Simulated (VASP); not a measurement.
# PbBrF in VASP: notebook, part 3 of 3

VASP 6.6.1. Earlier steps stand in the parts before.

**4. Single point, PBE**

INCAR reads:

```
SYSTEM = PbBrF
PREC = Accurate
ENCUT = 520
EDIFF = 1E-6
ISMEAR = 1
SIGMA = 0.15
LREAL = .False.
LASPH = .True.
NELM = 100
ALGO = Normal
ISIF = 2
LWAVE = .False.
LCHARG = .False.
GGA = PE
NBANDS = 37
```

KPOINTS reads:

```
Automatic mesh
0
Gamma
  4 2 1
  0 0 0
```

POSCAR reads:

```
PbBrF
1.0
   -4.0593000000      0.0000000000      0.0000000000
    0.0143490000      8.4360930000      0.0000000000
    0.0000000000      0.0000000000    -13.4764110000
Pb F Br
2 2 2
Direct
    0.0026136308      0.9344561517      0.8347032455
    0.5009635117      0.3847782380      0.8082348483
    0.9384505640      0.1878440648      0.7383777476
    0.4646538843      0.1084056328      0.8726029504
    0.0119448472      0.3721317439      0.9756953836
    0.4410408966      0.7124058495      0.9282684388
```

Potentials or basis: VASP PAW PBE potentials, release 64 (Pb_d, F, Br).

Started as:

```console
cat potpaw_PBE.64/Pb_d/POTCAR potpaw_PBE.64/F/POTCAR potpaw_PBE.64/Br/POTCAR > POTCAR
mpirun -np 1 vasp_std > vasp.out
```

OUTCAR:

```text
SYSTEM = PbBrF
   PREC = Accurate
   ENCUT = 520
   EDIFF = 1E-6
   ISMEAR = 1
   LREAL = .False.
   LASPH = .True.
   NELM = 100
   ISIF = 2
   GGA = PE

 ion  position               nearest neighbor table
   1  0.003  0.934  0.835-   4 2.43   3 2.51   4 2.68   6 2.88   6 3.21
   2  0.501  0.385  0.808-   4 2.49   3 2.61   3 2.97   5 3.01   5 3.07   6 3.21
   3  0.938  0.188  0.738-   1 2.51   2 2.61   2 2.97
   4  0.465  0.108  0.873-   1 2.43   2 2.49   1 2.68
   5  0.012  0.372  0.976-   2 3.01   2 3.07
   6  0.441  0.712  0.928-   1 2.88   1 3.21   2 3.21

  LATTYP: Found a simple monoclinic cell.
 ALAT       =     4.0593000000
 B/A-ratio  =     3.3198854482
 C/A-ratio  =     2.0782167376
 COS(beta)  =    -0.0017009034

  Lattice vectors:

 A1 = (  -4.0593000000,   0.0000000000,   0.0000000000)
 A2 = (   0.0000000000,   0.0000000000,  13.4764110000)
 A3 = (   0.0143490000,   8.4360930000,   0.0000000000)

Analysis of symmetry for initial positions (statically):
=====================================================================
 Subroutine PRICEL returns:
 Original cell was already a primitive cell.

 Routine SETGRP: Setting up the symmetry group for a
 simple monoclinic supercell.

 Subroutine GETGRP returns: Found  1 space group operations
 (whereof  1 operations were pure point group operations)
 out of a pool of  4 trial point group operations.

The static configuration has the point symmetry C_1 .

Analysis of symmetry for dynamics (positions and initial velocities):
=====================================================================
 Subroutine PRICEL returns:
 Original cell was already a primitive cell.

 Routine SETGRP: Setting up the symmetry group for a
 simple monoclinic supercell.

 Subroutine GETGRP returns: Found  1 space group operations
 (whereof  1 operations were pure point group operations)
 out of a pool of  4 trial point group operations.

The dynamic configuration has the point symmetry C_1 .

 Subroutine INISYM returns: Found  1 space group operations
 (whereof  1 operations are pure point group operations),
 and found     1 'primitive' translations

----------------------------------------------------------------------------------------

                                     Primitive cell

  volume of cell :     461.4947

  direct lattice vectors                    reciprocal lattice vectors
    -4.059300000  0.000000000  0.000000000    -0.246347892  0.000419015  0.000000000
     0.014349000  8.436093000  0.000000000     0.000000000  0.118538285  0.000000000
     0.000000000  0.000000000-13.476411000     0.000000000  0.000000000 -0.074203733

  length of vectors
     4.059300000  8.436105203 13.476411000     0.246348249  0.118538285  0.074203733

  position of ions in fractional coordinates (direct lattice)
     0.002613631  0.934456152  0.834703246
     0.500963512  0.384778238  0.808234848
     0.938450564  0.187844065  0.738377748
     0.464653884  0.108405633  0.872602950
     0.011944847  0.372131744  0.975695384
     0.441040897  0.712405850  0.928268439

  ion indices of the primitive-cell ions
   primitive index   ion index
                 1           1
                 2           2
                 3           3
                 4           4
                 5           5
[... 27 lines left out ...]

 Following reciprocal coordinates:
            Coordinates               Weight
  0.000000  0.000000  0.000000      1.000000
  0.250000 -0.000000  0.000000      2.000000
  0.500000 -0.000000  0.000000      1.000000
  0.000000  0.500000  0.000000      1.000000
  0.250000  0.500000  0.000000      2.000000
  0.500000  0.500000  0.000000      1.000000
   k-points           NKPTS =      6   k-points in BZ     NKDIM =      6   number of bands    NBANDS=     37
   number of dos      NEDOS =    301   number of ions     NIONS =      6
   total plane-waves  NPLWV = 192000
   dimension x,y,z NGX =    30 NGY =   64 NGZ =  100
   dimension x,y,z NGXF=    60 NGYF=  128 NGZF=  200
   ions per type =               2   2   2
   NGX,Y,Z   is equivalent  to a cutoff of  12.29, 12.61, 12.34 a.u.
   NGXF,Y,Z  is equivalent  to a cutoff of  24.57, 25.22, 24.67 a.u.
 SYSTEM =  PbBrF
   PREC   = accura    normal or accurate (medium, high low for compatibility)
   ISTART =      0    job   : 0-new  1-cont  2-samecut
   ICHARG =      2    charge: 1-file 2-atom 10-const
   ISPIN  =      1    spin polarized calculation?
   LNONCOLLINEAR =      F non collinear calculations
   LSORBIT =      F    spin-orbit coupling
   LASPH  =      T    aspherical Exc in radial PAW
   ENCUT  =  520.0 eV  38.22 Ry    6.18 a.u.   7.55 15.69 25.06*2*pi/ulx,y,z
   NELM   =    100;   NELMIN=  2; NELMDL= -5     # of ELM steps
   EDIFF  = 0.1E-05   stopping-criterion for ELM
   LREAL  =      F    real-space projection
   EDIFFG = 0.1E-04   stopping-criterion for IOM
   NSW    =      0    number of steps for IOM
   IBRION =     -1    ionic relax: 0-MD 1-quasi-New 2-CG
   NFREE  =      0    steps in history (QN), initial steepest desc. (CG)
   ISIF   =      2    stress and relaxation
   ISYM   =      2    0-nonsym 1-usesym 2-fastsym
   POTIM  = 0.5000    time-step for ionic-motion
   TEBEG  =    0.0;   TEEND  =   0.0 temperature during run
   PSTRESS=    0.0 pullay stress
   NELECT =      56.0000    total number of electrons
   NUPDOWN=      -1.0000    fix difference up-down
   EMIN   =  10.00;   EMAX   =-10.00  energy-range for DOS
   EFERMI =   0.00;   METHOD = LEGACY
   ISMEAR =     1;   SIGMA  =   0.15  broadening in eV -4-tet -1-fermi 0-gaus
   EFERMI_NEDOS =   21; number of points for ismear=-14 and -15
   IALGO  =     38    algorithm
   IMIX   =      4    mixing-type and parameters
     AMIX     =   0.40;   BMIX     =  1.00
     AMIX_MAG =   1.60;   BMIX_MAG =  1.00
  volume/ion in A,a.u.               =      76.92       519.05
  Fermi-wavevector in a.u.,A,eV,Ry     =   0.810492  1.531607  8.937624  0.656897
  Thomas-Fermi vector in A             =   1.919677
   LORBIT       =      0    0 simple, 1 ext, 2 COOP (PROOUT), +10 PAW based schemes
   GGA     = PE    functional components
   LHFCALC =     F    Hartree Fock is set to
   AEXX    =    0.0000 exact exchange contribution
   IVDW    =     0    specifies the selected vdW correction
   LEPSILON=     F    determine dielectric tensor
   LRPA    =     F    only Hartree local field effects (RPA)
 non-spin polarized calculation
 Methfessel and Paxton  Order N= 1 SIGMA  =   0.15
  energy-cutoff  :      520.00
  volume of cell :      461.49
 maximum number of plane-waves:     12463
   NGX = 15   NGY = 31   NGZ = 51

 number of electron      56.0000000 magnetization

 Free energy of the ion-electron system (eV)
  ---------------------------------------------------
  ext. energy  EPLUGINS =         0.00000000
  ---------------------------------------------------
  free energy    TOTEN  =       -22.24259518 eV

  energy without entropy =      -22.25129300  energy(sigma->0) =      -22.24549445

 E-fermi :  -3.1939     XC(G=0):  -3.6992

 val. band max:       -3.2606861288   @ k =   0.0000   0.5000   0.0000
 cond. band min:      -1.2568549876   @ k =   0.0000   0.0000   0.0000
 fundamental gap:      2.0038311411
 Fermi energy:        -3.1938737005

 k-point     1 :       0.0000    0.0000    0.0000
  band No.  band energies     occupation
      1     -24.8528      2.00000
      2     -23.9357      2.00000
      3     -19.7380      2.00000
      4     -19.6863      2.00000
      5     -19.6282      2.00000
      6     -19.5166      2.00000
[... 229 lines left out ...]
     36       3.9735      0.00000
     37       4.3964      0.00000

------------------------ aborting loop because EDIFF is reached ----------------------------------------

  FORCE on cell =-STRESS in cart. coord.  units (eV):
  Direction    XX          YY          ZZ          XY          YZ          ZX
  --------------------------------------------------------------------------------------
  -------------------------------------------------------------------------------------
  Total       -1.7465440     -2.9015907     -2.7944120      0.1100227     -0.0981898     -0.2600830
  in kB       -6.0634998    -10.0734905     -9.7013967      0.3819673     -0.3408869     -0.9029335
  external PRESSURE =      -8.6127957 kB  Pullay stress =       0.0000000 kB

 VOLUME and BASIS-vectors are now :
 -----------------------------------------------------------------------------
  energy-cutoff  :      520.00
  volume of cell :      461.49
      direct lattice vectors                 reciprocal lattice vectors
    -4.059300000  0.000000000  0.000000000    -0.246347892  0.000419015  0.000000000
     0.014349000  8.436093000  0.000000000     0.000000000  0.118538285  0.000000000
     0.000000000  0.000000000-13.476411000     0.000000000  0.000000000 -0.074203733

 POSITION                                       TOTAL-FORCE (eV/Angst)
 -----------------------------------------------------------------------------------
      0.00280      7.88316    -11.24880         0.271207      1.429365      0.009825
     -2.02804      3.24603    -10.89211        -0.148729     -1.552104     -1.144581
     -3.80676      1.58467     -9.95068        -0.093933      0.362305     -0.157503
     -1.88461      0.91452    -11.75956         0.094401     -0.529163      0.212303
     -0.04315      3.13934    -13.14887         0.299924     -0.121795      0.849938
     -1.78010      6.00992    -12.50973        -0.422870      0.411393      0.230019
 -----------------------------------------------------------------------------------
    total drift:                                0.000445     -0.000630      0.000189

  FREE ENERGIE OF THE ION-ELECTRON SYSTEM (eV)
  ---------------------------------------------------
  free  energy   TOTEN  =       -22.2425951768 eV

  energy  without entropy=      -22.2512929987  energy(sigma->0) =      -22.24549445
```

stdout:

```text
POSCAR found type information on POSCAR PbF Br
 POSCAR found :  3 types and       6 ions
 scaLAPACK will be used
 LDA part: xc-table for (Slater+PW92), standard interpolation
 POSCAR, INCAR and KPOINTS ok, starting setup
 FFT: planning ... GRIDC
 FFT: planning ... GRID_SOFT
 FFT: planning ... GRID
 WAVECAR not read
 entering main loop
```

Wall time 3.9 min (1 thread of Intel Xeon Platinum 8175M at 2.50GHz (Skylake/Cascade Lake), shared host); peak memory 0.49 GiB.

Results:

* Free energy: -22.2426 eV
* Largest force: 1.934 eV/Å
* Band gap on the k mesh: 2.00 eV, indirect (least direct gap 2.13 eV)

Forces in eV/Å, atoms in the order of the input:
```
Pb   0.271  1.429  0.010
Pb  -0.149 -1.552 -1.145
F   -0.094  0.362 -0.158
F    0.094 -0.529  0.212
Br   0.300 -0.122  0.850
Br  -0.423  0.411  0.230
```

Caveat: spin-orbit coupling is left out, which as a rule narrows the gap of such compounds by several tenths of an eV.
